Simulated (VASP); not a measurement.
# CdTe in VASP: how settings move the PBEsol relaxation, part 3 of 3

The system is CdTe built on the rocksalt prototype, a generated structure that needn't be the ground state.

VASP 6.6.1, plane waves, PAW; reference level PBEsol. The steps go on from the part before.

### Step 4. Variant 3

Input file INCAR:

```
SIGMA = 0.020000
EDIFF = 1.00e-07
EDIFFG = -5.00e-03
GGA = PS
IBRION = 2
ISIF = 3
ISMEAR = -1
NBANDS = 16
LASPH = .TRUE.
LCHARG = .FALSE.
LWAVE = .FALSE.
LREAL = .FALSE.
NELM = 62
NSW = 30
ENCUT = 220
PREC = Normal
```

Input file KPOINTS:

```
KPOINTS created by Atomic Simulation Environment
0
Gamma
6 6 6
0 0 0
```

Input file POSCAR:

```
Cd Te
 1.0000000000000000
     0.0000000000000000    3.0655637050651565    3.0655637050651565
     3.0655637050651565    0.0000000000000000    3.0655637050651565
     3.0655637050651565    3.0655637050651565    0.0000000000000000
 Cd  Te
   1   1
Cartesian
  0.0000000000000000  0.0000000000000000  0.0000000000000000
  3.0655637050651565  3.0655637050651565  3.0655637050651565
```

Run with:

```bash
> mpirun -np 1 vasp_std
```

Printed to the terminal (iteration lines stand in OSZICAR):

```text
POSCAR found type information on POSCAR CdTe
 POSCAR found :  2 types and       2 ions
 -----------------------------------------------------------------------------
|                                                                             |
|                                                                             |
|     You enforced a specific xc type in the INCAR file but a different       |
|     I HOPE YOU KNOW WHAT YOU ARE DOING!                                     |
|                                                                             |
 -----------------------------------------------------------------------------

 LDA part: xc-table for (Slater+PW92), standard interpolation
 POSCAR, INCAR and KPOINTS ok, starting setup
 FFT: planning ... GRIDC
 FFT: planning ... GRID_SOFT
 FFT: planning ... GRID
 WAVECAR not read
 entering main loop
 curvature:   0.00 expect dE= 0.000E+00 dE for cont linesearch  0.000E+00
 search vector abs. value=  0.419E+01
 bond charge predicted
 trial-energy change:    4.086312  1 .order    4.248075   -4.193921   12.690071
 bond charge predicted
 curvature:  -0.12 expect dE=-0.135E-02 dE for cont linesearch -0.135E-02
 ZBRENT: interpolating
 opt :   0.2717  next Energy=    -5.595065 (dE=-0.561E+00)
 bond charge predicted
 curvature:  -0.12 expect dE=-0.579E-04 dE for cont linesearch -0.579E-04
 ZBRENT: interpolating
 opt :   0.2771  next Energy=    -5.595473 (dE=-0.562E+00)
 bond charge predicted
 curvature:  -0.15 expect dE=-0.321E-04 dE for cont linesearch -0.321E-04
 ZBRENT: accuracy reached
 search vector abs. value=  0.210E-03
 bond charge predicted
 bond charge predicted
 curvature:  -0.16 expect dE=-0.231E-06 dE for cont linesearch -0.231E-06
 search vector abs. value=  0.142E-05
 reached required accuracy - stopping structural energy minimisation
```

OSZICAR:

```text
N       E                     dE             d eps       ncg     rms          rms(c)
DAV:   1     0.388866123576E+02    0.38887E+02   -0.55648E+03   592   0.490E+02
DAV:   2    -0.461832620226E+01   -0.43505E+02   -0.42377E+02   664   0.138E+02
DAV:   3    -0.539680805356E+01   -0.77848E+00   -0.77592E+00   584   0.177E+01
DAV:   4    -0.540277505606E+01   -0.59670E-02   -0.59669E-02   680   0.137E+00
DAV:   5    -0.540288007072E+01   -0.10501E-03   -0.10501E-03   592   0.147E-01    0.517E+00
DAV:   6    -0.503829419330E+01    0.36459E+00   -0.77648E-01   552   0.953E+00    0.345E+00
DAV:   7    -0.503362014004E+01    0.46741E-02   -0.10302E-01   568   0.221E+00    0.125E+00
DAV:   8    -0.503387307115E+01   -0.25293E-03   -0.98408E-03   544   0.929E-01    0.506E-01
DAV:   9    -0.503378578480E+01    0.87286E-04   -0.15690E-03   568   0.393E-01    0.389E-02
DAV:  10    -0.503377884813E+01    0.69367E-05   -0.12755E-04   664   0.124E-01    0.241E-02
DAV:  11    -0.503377385039E+01    0.49977E-05   -0.12462E-05   568   0.269E-02    0.133E-02
DAV:  12    -0.503377484266E+01   -0.99227E-06   -0.71366E-07   664   0.882E-03    0.633E-03
DAV:  13    -0.503377474495E+01    0.97711E-07   -0.79987E-08   320   0.291E-03
   1 F= -.50337747E+01 E0= -.50328147E+01  d E =-.503377E+01
       N       E                     dE             d eps       ncg     rms          rms(c)
DAV:   1    -0.777577404134E+02   -0.72724E+02   -0.93223E+02   624   0.288E+02    0.135E+02
DAV:   2    -0.898252868332E+01    0.68775E+02   -0.32332E+02   512   0.210E+02    0.234E+01
DAV:   3    -0.232334853804E+01    0.66592E+01   -0.32612E+01   544   0.703E+01    0.300E+01
DAV:   4    -0.148305641242E+01    0.84029E+00   -0.23421E+00   568   0.840E+00    0.204E+01
DAV:   5    -0.111417114703E+01    0.36889E+00   -0.27651E-01   616   0.322E+00    0.130E+01
DAV:   6    -0.940516032330E+00    0.17366E+00   -0.63100E-01   528   0.379E+00    0.247E+00
DAV:   7    -0.943230999830E+00   -0.27150E-02   -0.24810E-02   616   0.105E+00    0.179E+00
DAV:   8    -0.944849136501E+00   -0.16181E-02   -0.45010E-04   584   0.155E-01    0.138E+00
DAV:   9    -0.947496170112E+00   -0.26470E-02   -0.31974E-03   624   0.493E-01    0.261E-01
DAV:  10    -0.947464832814E+00    0.31337E-04   -0.74992E-05   560   0.596E-02    0.927E-02
DAV:  11    -0.947464064432E+00    0.76838E-06   -0.10379E-05   568   0.174E-02    0.572E-02
DAV:  12    -0.947463129966E+00    0.93447E-06   -0.45987E-07   552   0.588E-03    0.210E-02
DAV:  13    -0.947462670721E+00    0.45925E-06   -0.79682E-08   456   0.184E-03    0.824E-03
DAV:  14    -0.947462594375E+00    0.76346E-07   -0.13370E-08   288   0.101E-03
   2 F= -.94746259E+00 E0= -.94592962E+00  d E =0.408631E+01
       N       E                     dE             d eps       ncg     rms          rms(c)
DAV:   1    -0.317376575716E+02   -0.30790E+02   -0.60902E+02   568   0.306E+02    0.573E+01
DAV:   2    -0.110058365407E+02    0.20732E+02   -0.41068E+01   528   0.578E+01    0.259E+01
DAV:   3    -0.701596727796E+01    0.39899E+01   -0.36683E+00   616   0.209E+01    0.237E+01
DAV:   4    -0.562233524643E+01    0.13936E+01   -0.21011E+00   560   0.158E+01    0.739E+00
DAV:   5    -0.559525596569E+01    0.27079E-01   -0.11034E-01   544   0.287E+00    0.109E+00
DAV:   6    -0.559456532456E+01    0.69064E-03   -0.15765E-02   608   0.168E+00    0.699E-01
DAV:   7    -0.559381084798E+01    0.75448E-03   -0.28323E-03   528   0.640E-01    0.388E-01
DAV:   8    -0.559375506263E+01    0.55785E-04   -0.21840E-04   544   0.152E-01    0.400E-02
DAV:   9    -0.559375991220E+01   -0.48496E-05   -0.28335E-05   560   0.486E-02    0.281E-02
DAV:  10    -0.559376013210E+01   -0.21990E-06   -0.13674E-06   600   0.112E-02    0.831E-03
DAV:  11    -0.559376000327E+01    0.12884E-06   -0.69931E-07   584   0.998E-03    0.411E-03
DAV:  12    -0.559376013735E+01   -0.13408E-06   -0.53674E-08   312   0.157E-03    0.190E-03
DAV:  13    -0.559376016264E+01   -0.25292E-07   -0.90152E-09   280   0.932E-04
   3 F= -.55937602E+01 E0= -.55925288E+01  d E =-.559985E+00
       N       E                     dE             d eps       ncg     rms          rms(c)
DAV:   1    -0.560305514490E+01   -0.92950E-02   -0.14335E-01   616   0.397E+00    0.554E-01
DAV:   2    -0.559627124269E+01    0.67839E-02   -0.12985E-02   560   0.143E+00    0.218E-01
DAV:   3    -0.559544953213E+01    0.82171E-03   -0.16273E-03   608   0.408E-01    0.163E-01
DAV:   4    -0.559539930994E+01    0.50222E-04   -0.90199E-05   520   0.688E-02    0.388E-02
DAV:   5    -0.559539918491E+01    0.12503E-06   -0.10539E-05   520   0.421E-02    0.138E-02
DAV:   6    -0.559540015144E+01   -0.96654E-06   -0.32738E-06   608   0.190E-02    0.506E-03
DAV:   7    -0.559539979612E+01    0.35533E-06   -0.15175E-07   312   0.445E-03    0.193E-03
DAV:   8    -0.559539939639E+01    0.39973E-06   -0.39349E-08   264   0.204E-03    0.104E-03
DAV:   9    -0.559539943520E+01   -0.38808E-07   -0.56289E-09   256   0.876E-04
   4 F= -.55953994E+01 E0= -.55941297E+01  d E =-.561625E+00
       N       E                     dE             d eps       ncg     rms          rms(c)
DAV:   1    -0.559694400348E+01   -0.15446E-02   -0.28350E-02   616   0.178E+00    0.247E-01
DAV:   2    -0.559560564166E+01    0.13384E-02   -0.25535E-03   560   0.634E-01    0.978E-02
DAV:   3    -0.559544112589E+01    0.16452E-03   -0.32311E-04   600   0.182E-01    0.736E-02
DAV:   4    -0.559543329294E+01    0.78330E-05   -0.17981E-05   520   0.306E-02    0.177E-02
DAV:   5    -0.559543400576E+01   -0.71282E-06   -0.22023E-06   520   0.194E-02    0.608E-03
DAV:   6    -0.559543429585E+01   -0.29009E-06   -0.68315E-07   592   0.886E-03    0.225E-03
DAV:   7    -0.559543417463E+01    0.12122E-06   -0.34290E-08   256   0.216E-03    0.109E-03
DAV:   8    -0.559543400529E+01    0.16934E-06   -0.87028E-09   256   0.960E-04    0.842E-04
DAV:   9    -0.559543402119E+01   -0.15901E-07   -0.13459E-09   256   0.436E-04
   5 F= -.55954340E+01 E0= -.55941467E+01  d E =-.561659E+00
       N       E                     dE             d eps       ncg     rms          rms(c)
DAV:   1    -0.559707800257E+01   -0.16440E-02   -0.31753E-02   616   0.188E+00    0.260E-01
DAV:   2    -0.559559164405E+01    0.14864E-02   -0.28147E-03   560   0.663E-01    0.104E-01
DAV:   3    -0.559540519155E+01    0.18645E-03   -0.36783E-04   600   0.195E-01    0.779E-02
DAV:   4    -0.559538657792E+01    0.18614E-04   -0.20366E-05   512   0.323E-02    0.189E-02
DAV:   5    -0.559538424520E+01    0.23327E-05   -0.27125E-06   520   0.216E-02    0.627E-03
DAV:   6    -0.559538413850E+01    0.10671E-06   -0.83058E-07   584   0.102E-02    0.210E-03
DAV:   7    -0.559538420291E+01   -0.64417E-07   -0.47385E-08   256   0.262E-03
   6 F= -.55953842E+01 E0= -.55941155E+01  d E =0.498183E-04
       N       E                     dE             d eps       ncg     rms          rms(c)
DAV:   1    -0.559607519724E+01   -0.69106E-03   -0.11384E-02   616   0.113E+00    0.156E-01
DAV:   2    -0.559553955395E+01    0.53564E-03   -0.10219E-03   560   0.401E-01    0.620E-02
DAV:   3    -0.559547320531E+01    0.66349E-04   -0.13019E-04   600   0.116E-01    0.465E-02
DAV:   4    -0.559547104975E+01    0.21556E-05   -0.72100E-06   520   0.194E-02    0.112E-02
DAV:   5    -0.559547166907E+01   -0.61932E-06   -0.89267E-07   520   0.124E-02    0.389E-03
DAV:   6    -0.559547183281E+01   -0.16374E-06   -0.27702E-07   464   0.567E-03    0.153E-03
DAV:   7    -0.559547176025E+01    0.72563E-07   -0.14869E-08   256   0.143E-03
   7 F= -.55954718E+01 E0= -.55941919E+01  d E =-.377391E-04
```

From OUTCAR:

```text
k-points           NKPTS =     16   k-points in BZ     NKDIM =     16   number of bands    NBANDS=     16

   NELECT =      18.0000    total number of electrons

   dimension x,y,z NGX =    16 NGY =   16 NGZ =   16
   dimension x,y,z NGXF=    32 NGYF=   32 NGZF=   32

  energy-cutoff  :      220.00
  volume of cell :       49.33
      direct lattice vectors                 reciprocal lattice vectors
     0.000000000  2.910864555  2.910864555    -0.171770273  0.171770273  0.171770273
     2.910864555  0.000000000  2.910864555     0.171770273 -0.171770273  0.171770273
     2.910864555  2.910864555 -0.000000000     0.171770273  0.171770273 -0.171770273

 k-points in reciprocal lattice and weights: KPOINTS created by Atomic Simulation Env
   0.00000000  0.00000000  0.00000000       0.005
   0.16666667  0.00000000  0.00000000       0.037
   0.33333333  0.00000000  0.00000000       0.037
   0.50000000  0.00000000  0.00000000       0.019
   0.16666667  0.16666667  0.00000000       0.028
   0.33333333  0.16666667  0.00000000       0.111
   0.50000000  0.16666667  0.00000000       0.111
  -0.33333333  0.16666667  0.00000000       0.111
[... 8 more k-points ...]

 E-fermi :   5.4456

 k-point     1 :       0.0000    0.0000    0.0000
  band No.  band energies     occupation
      1      -7.2497      2.00000
      2      -3.3411      2.00000
      3      -3.3411      2.00000
      4      -3.2793      2.00000
      5      -3.2793      2.00000
      6      -3.2793      2.00000
      7       4.7530      2.00000
      8       4.7530      2.00000
      9       4.7530      2.00000
     10       6.3637      0.00000
     11      12.5034      0.00000
     12      12.5034      0.00000
     13      12.5034      0.00000
     14      13.3110      0.00000
     15      13.4334      0.00000
     16      13.4334      0.00000

 k-point     2 :       0.1667    0.0000    0.0000
  band No.  band energies     occupation
      1      -6.9712      2.00000
      2      -3.3997      2.00000
      3      -3.3996      2.00000
      4      -3.3123      2.00000
      5      -3.2607      2.00000
      6      -3.2606      2.00000
      7       2.6414      2.00000
      8       4.8796      2.00000
      9       4.8796      2.00000
     10       8.0224      0.00000
     11      11.1509      0.00000
     12      11.5710      0.00000
     13      11.5710      0.00000
     14      12.9445      0.00000
     15      13.3334      0.00000
     16      13.3334      0.00000

 k-point     3 :       0.3333    0.0000    0.0000
  band No.  band energies     occupation
      1      -6.2616      2.00000
      2      -3.5184      2.00000
      3      -3.5183      2.00000
      4      -3.3856      2.00000
      5      -3.2025      2.00000
      6      -3.2025      2.00000
      7       0.3549      2.00000
      8       5.1913      1.99999
      9       5.1914      1.99999
     10       8.2172      0.00000
     11       9.8749      0.00000
     12       9.8750      0.00000
     13      10.9326      0.00000
     14      13.9432      0.00000
     15      14.9384      0.00000
     16      14.9384      0.00000

[... the tables of k-points 4 to 16 left out ...]

  Total       -0.0044336     -0.0044336     -0.0044336      0.0000000      0.0000000     -0.0000000
  in kB       -0.1440041     -0.1440041     -0.1440041      0.0000000      0.0000000     -0.0000000
  external PRESSURE =      -0.1440041 kB  Pullay stress =       0.0000000 kB

 POSITION                                       TOTAL-FORCE (eV/Angst)
 -----------------------------------------------------------------------------------
      0.00000      0.00000     -0.00000         0.000000     -0.000000     -0.000000
      2.91086      2.91086      2.91086        -0.000000      0.000000      0.000000
 -----------------------------------------------------------------------------------
    total drift:                                0.000000     -0.000000     -0.000000

  FREE ENERGIE OF THE ION-ELECTRON SYSTEM (eV)
  ---------------------------------------------------
  free  energy   TOTEN  =        -5.5954717603 eV

  energy  without entropy=       -5.5929121192  energy(sigma->0) =       -5.59419194
```

CONTCAR

```
Cd Te
   1.00000000000000
     0.0000000000000000    2.9108645553293888    2.9108645553293888
     2.9108645553293888    0.0000000000000000    2.9108645553293888
     2.9108645553293888    2.9108645553293888   -0.0000000000000000
  Cd              Te
     1     1
Direct
     0.0000000000000000    0.0000000000000000    0.0000000000000000
     0.5000000000000000    0.5000000000000000    0.5000000000000000

  0.00000000E+00  0.00000000E+00  0.00000000E+00
  0.00000000E+00  0.00000000E+00  0.00000000E+00
```

It took 22 s on 1 MPI rank of Intel Xeon Platinum 8488C, shared host; peak memory 0.11 GiB.

Ionic steps:

| step | energy change (meV/atom) | largest force (eV/Å) | pressure (GPa) | volume (Å³/atom) |
| --- | --- | --- | --- | --- |
| 1 | 0.0 | 0.0000 | -21.17 | 28.809 |
| 2 | 2043.2 | 0.0000 | 117.73 | 15.674 |
| 3 | -280.0 | 0.0000 | -1.25 | 24.885 |
| 4 | -280.8 | 0.0000 | -0.26 | 24.709 |
| 5 | -280.8 | 0.0000 | 0.18 | 24.631 |
| 6 | -280.8 | 0.0000 | -0.29 | 24.713 |
| 7 | -280.8 | 0.0000 | -0.01 | 24.664 |

Changed: ENCUT = 220, PREC = Normal. The run ends normally. Against the reference the energy moves by -190.9 meV/atom; the final volume goes from 27.12 to 24.66 Å³/atom.

At a low cutoff the basis depends on the cell, and the Pulay stress pulls the volume down. The result is off the reference.

Fix: relax cells with ENCUT well above the default and PREC = Accurate.

### Step 5. Comparison

This closing draws on all 3 parts.

| run | changed | ending | energy change (meV/atom) | volume (Å³/atom) | electronic steps | time | usable |
| --- | --- | --- | --- | --- | --- | --- | --- |
| ref. | – | converged | 0 | 27.124 | – | – | yes |
| 1 | PSTRESS = 300 | converged | – | 20.618 | 118 | 3.5 min | yes |
| 2 | LDAU = .TRUE., LDAUTYPE = 2, LDAUL = 2 -1, LDAUU = 1.0 0, LDAUJ = 0 0, LMAXMIX = 4, NELM = 88 | converged | – | 27.112 | 33 | 52 s | yes |
| 3 | ENCUT = 220, PREC = Normal | converged | -190.9 | 24.664 | 72 | 22 s | no |

**Reading.** Of 3 altered inputs, 1 ended normally on a faulty or unsound input, 2 gave usable results.
